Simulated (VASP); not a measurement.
```xyz
2
Lattice="0.0000 3.1013 3.0807 3.1129 0.0000 3.0807 3.1129 3.1013 0.0000" Properties=species:S:1:pos:R:3 pbc="T T T"
Ga     0.0000     0.0000     0.0000
Sb     1.6026     1.5506     1.5404
```

The base run (VASP): PBE GGA, plane waves, VASP's PBE PAW potentials (set 64). Numerical set-up: 400 eV cut-off, 7×7×7 Γ-centred mesh, Gaussian smearing of 0.050 eV, potentials Ga_d Sb, PREC = Accurate, LASPH = .TRUE., LREAL = .FALSE., ADDGRID not set.

One setting is varied; ΔE counts from the base run. The base run took about 30 core-seconds. Times come from single runs on busy shared machines, so they are rough: good to a factor of about 2.

Pressures at a finite cut-off, here 400 eV, hold a Pulay part, which wasn't tested here.

```json
[
 {"setting": "PREC = Low", "cost over the base run": "within a factor of 2", "electronic steps": "13", "ΔE (meV/atom)": "-2.5", "pressure (GPa)": "0.33"},
 {"setting": "PREC = Normal", "cost over the base run": "within a factor of 2", "electronic steps": "13", "ΔE (meV/atom)": "0.0", "pressure (GPa)": "0.38"},
 {"setting": "LASPH = .FALSE.", "cost over the base run": "within a factor of 2", "electronic steps": "13", "ΔE (meV/atom)": "0.9", "pressure (GPa)": "0.39"},
 {"setting": "PREC = Single", "cost over the base run": "within a factor of 2", "electronic steps": "13", "ΔE (meV/atom)": "-0.4", "pressure (GPa)": "0.43"},
 {"setting": "base run", "cost over the base run": "reference", "electronic steps": "13", "ΔE (meV/atom)": "0.0", "pressure (GPa)": "0.39"},
 {"setting": "ADDGRID = .TRUE.", "cost over the base run": "within a factor of 2", "electronic steps": "13", "ΔE (meV/atom)": "0.0", "pressure (GPa)": "0.39"},
 {"setting": "LREAL = Auto", "cost over the base run": "within a factor of 2", "electronic steps": "13", "ΔE (meV/atom)": "-0.5", "pressure (GPa)": "0.38"}
]
```

Left out are runs that failed, have no time on record or changed the cell.

The compound is GaSb in the zinc blende structure. The cell was not relaxed at this level, it is distorted from the ideal structure.
